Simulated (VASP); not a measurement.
Input of a VASP 6.6.1 run:

Contents of INCAR:

```
SYSTEM = GeBr2
PREC = Accurate
ENCUT = 520
EDIFF = 1E-7
ISMEAR = 1
SIGMA = 0.02
LREAL = .FALSE.
LASPH = .TRUE.
NELM = 80
ALGO = Normal
ISIF = 2
LWAVE = .FALSE.
LCHARG = .FALSE.
GGA = PS
NBANDS = 37
```

The input KPOINTS:

```
regular mesh
0
G
  2 2 3
  0 0 0
```

Contents of POSCAR:

```
GeBr2
1.0
    6.6255974399      0.0000000000      0.0000000000
    0.0000000000      6.6255974399      0.0000000000
    0.0000000000      0.0000000000      4.0577277982
Ge Br
2 4
Direct
    0.0000000000      0.0000000000      0.0000000000
    0.5000000000      0.5000000000      0.5000000000
    0.2987756810      0.2987756810      0.0000000000
    0.2012243190      0.7987756810      0.5000000000
    0.7012243190      0.7012243190      0.0000000000
    0.7987756810      0.2012243190      0.5000000000
```

Potentials or basis: VASP PAW PBE potentials, release 64 (Ge_d, Br).

Launch:

```bash
$ cat potpaw_PBE.64/Ge_d/POTCAR potpaw_PBE.64/Br/POTCAR > POTCAR
$ mpirun -np 1 vasp_std > vasp.out
```

Question: What does it give for the pressure?

Answer: 0.0 GPa.

Question: Estimate the band gap on the k mesh.

Answer: 1.78 eV (least direct gap 1.82 eV).

Caveat: the k points lie up to 0.52 Å⁻¹ apart; the PAW data sets were made with another functional, which shifts forces and pressure a little. A k mesh can miss the band edges.

Timing: a run of the PBEsol single point behind this (6 atoms in its input) took 72 s of wall time on one MPI rank of Intel Xeon Platinum 8488C (Sapphire Rapids). The host was shared with other jobs.
